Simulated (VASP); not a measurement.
## IrSeS: single point with PBE+D3(BJ)

Slab: IrSeS, a slab with vacuum.

```
CELL_PARAMETERS angstrom
3.33802 0.00000 0.00000
-1.66901 2.89081 0.00000
0.00000 0.00000 32.00000
ATOMIC_POSITIONS crystal
Ir 0.00000 0.00000 0.50608
S 0.33333 0.66667 0.54501
Se 0.33333 0.66667 0.44891
```

The cell was built by a generator and needn't be a form met in nature.

| Property | Result |
| --- | --- |
| Program | VASP 6.6.1 |
| Task | single point |
| Functional | PBE |
| Dispersion | D3(BJ) |
| Potentials or basis | VASP PAW PBE potentials, release 64 (Ir, S, Se) |
| Cutoff | 520 eV |
| k mesh | 15 × 15 × 1 |
| Occupations | gaussian, width 0.1 eV |
| Spin | no spin polarisation |

| Quantity | Value |
| --- | --- |
| Largest force | 0.071 eV/Å |
| Band gap on the k mesh | none (metal or under the smearing width) |
| Dispersion energy per atom | -0.305 eV |

Forces on the atoms (eV/Å):
```
Ir   0.000  0.000  0.071
S    0.000  0.000 -0.010
Se   0.000  0.000 -0.061
```

Levels at points of the mesh, in eV from the Fermi level:
```tsv
k point	band 7	band 8	band 9	band 10	band 11	band 12	band 13	band 14	band 15	band 16
(0.00, 0.00, 0.00)	-3.35	-3.18	-1.04	1.26	1.26	1.68	1.68	3.51	4.46	4.75
```

It took 4.1 min on 1 thread of Intel(R) Xeon(R) Platinum 8488C (Sapphire Rapids), with other jobs on the host, peak memory 0.52 GiB.

Spin-orbit coupling is left out, which matters for the levels of Ir.
